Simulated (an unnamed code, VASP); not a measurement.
# Al50SO74 (partly crystallised Al2O3) in two plane-wave programs, part 2 of 2

Wanted: the spread between two codes on one cell, functional and k mesh. Of the first pair: The structure shown is the start of the unnamed-code relaxation below; VASP solves that cell, so the two are compared at the walk's first step.

VASP 6.6.1 and the unnamed code.

So far. Step 3 (VASP: single point, PBE, start cell, pair 1): The run ends at a pressure of -2.92 GPa, with forces up to 11 eV/Å.

### Step 4. Comparison

Known differences besides the potentials themselves: the cutoff is 420 eV in the unnamed code and 520 eV in VASP (PREC = Accurate, projectors in real space). Total energies have different zeros and are not compared.

Forces on 7 of the 125 atoms, those with the largest forces and the largest differences (eV/Å; atoms numbered as in POSCAR):

```
atom        unnamed x, y, z           VASP x, y, z
Al29   3.155, 9.381, -4.921   3.152, 9.290, -4.889
Al36  -8.733, -1.285, 0.854  -8.660, -1.278, 0.844
Al50   3.650, -0.177, 8.720   3.637, -0.189, 8.641
 O71    0.061, 0.474, 0.567    0.059, 0.491, 0.576
 O83  -0.245, -0.019, 0.364  -0.249, -0.018, 0.370
O100   -0.494, 0.336, 0.087   -0.504, 0.334, 0.093
S125  2.636, -8.640, -5.744  2.618, -8.600, -5.723
```

The forces differ by 11 meV/Å r.m.s., which is 1.1 % of the r.m.s. force of 1.034 eV/Å (both taken over all components). Moments aren't recorded for both runs of this pair, so they may hold unlike magnetic states.

### Step 5. The unnamed code: relaxation, PBE

This run makes the geometry at which the two programs are then compared.

The structure compared here is the end of the unnamed-code relaxation.

This is the run of step 2 again, met here at its other cell.

### Step 6. VASP: single point, PBE, relaxed atoms in a fixed cell, pair 2

The same cell, functional, mesh and smearing now go to VASP, with its own data sets.

INCAR reads:

```
SYSTEM = Al50SO74
PREC = Accurate
ENCUT = 520
EDIFF = 1E-06
NELM = 200
ISMEAR = -1
SIGMA = 0.025
LREAL = Auto
ALGO = Normal
GGA = PE
NBANDS = 400
ISPIN = 2
MAGMOM = -0 0 -0 -0 -0 -0 -0 0 0 0 0 0 0 -0 -0 0 -0 0 0 -0 0 -0 0 -0 0 -0 -0 0 0 0 0 -0 -0 0 -0 0 -0 0 -0 0 0 0 0 -0 0 0 -0 -0 -0 0 0 -0 -0 0 -0 0 -0 -0 -0 0 0 0 0 0 -0 -0 -0 0 -0 -0 -0 0 0 -0 -0 0 -0 0 -0 0 0 0 0 -0 -0 0 0 -0 -0 0 0 0 -0 -0 0 0 -0 -0 0 0 -0 -0 -0 -0 -0 -0 -0 0 -0 -0 -0 0 0 -0 -0 0 -0 0 0 -0 0 0 -0 -0 -0
LORBIT = 11
LWAVE = .FALSE.
LCHARG = .FALSE.
ISIF = 2
LASPH = .TRUE.
GGA_COMPAT = .FALSE.
NCORE = 4
```

POSCAR reads:

```
Al50SO74
1.0
   11.1542000000      0.0000000000      0.0000000000
    0.0000000000     11.1542000000      0.0000000000
    0.0000000000      0.0000000000     11.1542000000
Al O S
50 74 1
Direct
    0.9002100000      0.1099100000      0.5620800000
    0.8958300000      0.9420800000      0.7618300000
[... 1 atom line left out ...]
    0.5987000000      0.7933100000      0.3884200000
    0.8183000000      0.2178100000      0.8433200000
[... 1 atom line left out ...]
    0.5797800000      0.2063900000      0.6803300000
    0.4505000000      0.7301400000      0.7102900000
[... 1 atom line left out ...]
    0.1309300000      0.9385100000      0.8963600000
[... 3 atom lines left out ...]
    0.4247200000      0.3612500000      0.9537700000
    0.3752000000      0.1279500000      0.2118600000
    0.6312900000      0.9253800000      0.6479900000
    0.5840300000      0.0920600000      0.4343500000
[... 5 atom lines left out ...]
    0.4489000000      0.7015100000      0.1407100000
[... 1 atom line left out ...]
    0.7300800000      0.7530500000      0.8383800000
[... 3 atom lines left out ...]
    0.5847800000      0.1324900000      0.9363900000
[... 1 atom line left out ...]
    0.6898600000      0.7012100000      0.1057000000
    0.8526600000      0.0316500000      0.0367500000
    0.2185800000      0.1939500000      0.9758400000
[... 2 atom lines left out ...]
    0.3394400000      0.9465300000      0.0445900000
[... 4 atom lines left out ...]
    0.6299600000      0.2658800000      0.2341600000
    0.8477100000      0.9826000000      0.3055900000
[... 3 atom lines left out ...]
    0.1652600000      0.7698100000      0.1045100000
    0.3825300000      0.0078500000      0.7626100000
[... 1 atom line left out ...]
    0.3111400000      0.8714600000      0.3533700000
    0.6024100000      0.9692900000      0.1890300000
[... 4 atom lines left out ...]
    0.7718000000      0.7755700000      0.9933400000
    0.3951500000      0.2736900000      0.2741200000
[... 2 atom lines left out ...]
    0.4725200000      0.8911700000      0.6836700000
[... 2 atom lines left out ...]
    0.3002800000      0.2908800000      0.8749900000
[... 1 atom line left out ...]
    0.5023900000      0.1154400000      0.7924100000
[... 2 atom lines left out ...]
    0.2969100000      0.9443300000      0.8810200000
[... 3 atom lines left out ...]
    0.5531200000      0.1249400000      0.1972400000
[... 1 atom line left out ...]
    0.9391200000      0.9329000000      0.9314800000
[... 3 atom lines left out ...]
    0.7291400000      0.9042500000      0.7733200000
[... 1 atom line left out ...]
    0.2048800000      0.1362900000      0.2540400000
[... 3 atom lines left out ...]
    0.3741900000      0.9634700000      0.2337200000
[... 3 atom lines left out ...]
    0.7502500000      0.1135100000      0.9460600000
[... 4 atom lines left out ...]
    0.5454800000      0.2721500000      0.9920100000
[... 4 atom lines left out ...]
    0.7691600000      0.9833500000      0.1651600000
[... 2 atom lines left out ...]
    0.3320100000      0.1148500000      0.0544100000
[... 3 atom lines left out ...]
    0.5551800000      0.6293500000      0.0412600000
    0.5864000000      0.7879300000      0.2035500000
[... 3 atom lines left out ...]
    0.1611800000      0.9424900000      0.0746800000
[... 8 atom lines left out ...]
    0.3269700000      0.6957200000      0.7933500000
[... 1 atom line left out ...]
    0.3305400000      0.7833300000      0.0767300000
    0.6186100000      0.9577800000      0.3535000000
[... 1 atom line left out ...]
    0.5820600000      0.7039800000      0.7983700000
[... 1 atom line left out ...]
    0.5425200000      0.9415300000      0.9951500000
```

KPOINTS reads:

```
Automatic mesh
0
Gamma
1 1 1
0 0 0
```

PAW data sets: Al, O and S (PBE family, release 64).

Run with:

```
$ mpirun -np 16 vasp_gam
```

Numbers of over 12 decimals in the logs are rounded to 6 here.

The log of the run:

```text
[... set-up lines as in an earlier step ...]
 entering main loop
       N       E                     dE             d eps       ncg     rms          rms(c)
DAV:   1     0.492082830414E+04    0.49208E+04   -0.35023E+05  1632   0.148E+03
DAV:   2    -0.611274034505E+03   -0.55321E+04   -0.53339E+04  1968   0.350E+02
DAV:   3    -0.103447101327E+04   -0.42320E+03   -0.41997E+03  1912   0.100E+02
DAV:   4    -0.104188030702E+04   -0.74093E+01   -0.73834E+01  1912   0.147E+01
[...]
DAV:  18    -0.918490552531E+03    0.15953E-05   -0.25335E-05  1856   0.130E-02    0.625E-03
DAV:  19    -0.918490553612E+03   -0.10813E-05   -0.99294E-06  1824   0.643E-03    0.543E-03
DAV:  20    -0.918490553207E+03    0.40532E-06   -0.10611E-06  1232   0.288E-03
   1 F= -.91849055E+03 E0= -.91849055E+03  d E =-.370167E-11  mag=     0.0000
```

Hardware: 16 MPI ranks of Intel Xeon Platinum 8488C (Sapphire Rapids), shared host.

From OUTCAR (step 6):

```text
 magnetization (x)
# of ion       s       p       d       tot
------------------------------------------
    1        0.000   0.000   0.000   0.000
    2       -0.000  -0.000   0.000  -0.000
    3        0.000   0.000   0.000   0.000
    4        0.000   0.000   0.000   0.000
    5       -0.000  -0.000   0.000  -0.000
    6        0.000   0.000   0.000   0.000
    7        0.000   0.000   0.000   0.000
    8       -0.000  -0.000   0.000  -0.000
    9        0.000   0.000   0.000   0.000
   10       -0.000  -0.000   0.000  -0.000
   11       -0.000  -0.000   0.000  -0.000
   12       -0.000  -0.000   0.000  -0.000
   13       -0.000  -0.000   0.000  -0.000
[...]
--------------------------------------------------
tot         -0.000   0.000   0.000   0.000

[... 1 part as in an earlier step ...]

[... 1 further part left out ...]
[key lines of the parts left out:]
E-fermi :   4.8690
```

The run ends at a pressure of -4.50 GPa, with forces up to 0.067 eV/Å.

### Step 7. Comparison

The two programs side by side:

```csv
quantity,unnamed code,VASP,difference
gap on the k mesh (eV),3.355,3.341,+0.014
```

The largest component of a force difference here is 43 meV/Å. A gap on the mesh is an upper bound, since the band edges may lie between its points.

### Step 8. Results

```
r.m.s. force difference (single point, PBE, start cell, pair 1)                            : 1.1 % of the r.m.s. force
difference in gap on the k mesh (single point, PBE, relaxed atoms in a fixed cell, pair 2) : 0.014 eV
r.m.s. force difference (single point, PBE, relaxed atoms in a fixed cell, pair 2)         : 8.4 meV/Å
```

What this shows: The r.m.s. force difference is 8.4 meV/Å (single point, PBE, relaxed atoms in a fixed cell, pair 2), within the 12 meV/Å picked in this series as the mark of a large difference. How closely two codes agree says nothing of how well the functional describes the real material.

[Lines on the potential files, build, host, timing and source positions are cut from VASP's logs without a mark.]

[Logs are printed without paths, hosts, clocks, repeated set-up lines and the standing remarks that a program may print on its own settings, such as how far it seeks lower states.]

[Hosts, paths, dates, database ids (printed as entryN), source tags and the programs' standing remarks are cut or masked in the printed files.]

[VASP runs that did not converge can be left out without a line of their own.]
